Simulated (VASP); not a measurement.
VASP runs on PbF2 share one base input (PBEsol GGA, plane waves, VASP's PBE PAW potentials (set 64)) and change the settings named in each case.

File KPOINTS:
```
Regular mesh
0
gamma
  5 5 1
```

INCAR:
```
SYSTEM=PbF2
PREC=Accurate; ENCUT=400; LREAL=.FALSE.
LASPH=.TRUE.
EDIFF=1E-6; NELM=100; ALGO=Normal
LMAXMIX=4
ISMEAR=-1; SIGMA=0.1
GGA=PS
ISIF=2
LWAVE=.FALSE.; LCHARG=.FALSE.
DIPOL=0.5 0.5 0.49
LDIPOL=.TRUE.; IDIPOL=3
```

File POSCAR:
```
PbF2
1
    4.2250050000     0.0000000000     0.0000000000
   -4.2250050000     4.2250050000     0.0000000000
    0.0000000000     0.0000000000    24.3529000000
F Pb
8 4
Direct
  0.5000000000   0.5000000000   0.4089040000
  0.5000000000   0.0000000000   0.4089040000
  0.5000000000   0.0000000000   0.2874400000
  0.5000000000   0.5000000000   0.2874400000
  0.5000000000   0.5000000000   0.6518280000
  0.5000000000   0.0000000000   0.6518280000
  0.5000000000   0.0000000000   0.5303640000
  0.5000000000   0.5000000000   0.5303640000
  0.0000000000   0.0000000000   0.4696360000
  0.0000000000   0.5000000000   0.3481720000
  0.0000000000   0.0000000000   0.7125600000
  0.0000000000   0.5000000000   0.5910960000
```

POTCAR, in this order: F Pb_d (PBE.64 set). Program: vasp_std.

```json
[
 {"change": "base run", "E(σ→0) (eV/atom)": "-4.4985", "largest force (eV/Å)": "3.304", "−TS (eV)": "-0.2592"},
 {"change": "DIPOL removed, IDIPOL removed, LDIPOL removed", "E(σ→0) (eV/atom)": "-4.5176", "largest force (eV/Å)": "3.196", "−TS (eV)": "-0.2480"},
 {"change": "KPOINTS 2×2×1 Γ-centred mesh", "E(σ→0) (eV/atom)": "-4.5140", "largest force (eV/Å)": "3.290", "−TS (eV)": "-0.2447"},
 {"change": "KPOINTS 2×2×1 Γ-centred mesh shifted by (0.5, 0.5, 0)", "E(σ→0) (eV/atom)": "-4.4982", "largest force (eV/Å)": "3.327", "−TS (eV)": "-0.2603"},
 {"change": "KPOINTS 3×3×1 Γ-centred mesh", "E(σ→0) (eV/atom)": "-4.4907", "largest force (eV/Å)": "3.305", "−TS (eV)": "-0.2819"},
 {"change": "KPOINTS 3×3×1 Γ-centred mesh shifted by (0.5, 0.5, 0)", "E(σ→0) (eV/atom)": "-4.4948", "largest force (eV/Å)": "3.310", "−TS (eV)": "-0.2896"},
 {"change": "KPOINTS 4×4×1 Γ-centred mesh", "E(σ→0) (eV/atom)": "-4.5030", "largest force (eV/Å)": "3.302", "−TS (eV)": "-0.2346"},
 {"change": "KPOINTS 4×4×1 Γ-centred mesh shifted by (0.5, 0.5, 0)", "E(σ→0) (eV/atom)": "-4.4976", "largest force (eV/Å)": "3.304", "−TS (eV)": "-0.2641"},
 {"change": "KPOINTS 5×5×1 Γ-centred mesh shifted by (0.5, 0.5, 0)", "E(σ→0) (eV/atom)": "-4.4985", "largest force (eV/Å)": "3.305", "−TS (eV)": "-0.2585"},
 {"change": "KPOINTS 5×5×1 Γ-centred mesh shifted by (0.5, 0, 0)", "E(σ→0) (eV/atom)": "-4.4971", "largest force (eV/Å)": "3.307", "−TS (eV)": "-0.2640"}
]
```
 Energies of different potentials or functionals have different zeros.  The cell holds a wide vacuum, so values per volume refer to the whole cell. Unless said otherwise, spin-orbit coupling is left out, though it shifts the bands of the heavy elements here.

Left out are runs that ran out of time, are held back, or changed the cell or the kind of run, fixed moments of cells without a moment, rows past the twelfth, gaps on odd meshes, pressures of charged cells and columns that move by less than the noise.

The cell is an unrelaxed (001) cut of fluorite-type PbF2 with vacuum, ending in a layer of F on one side and of Pb on the other. Such a cut is polar, and it comes out metallic here, though bulk PbF2 is an insulator. The large forces and −TS belong to this ideal cut, not to a real surface.
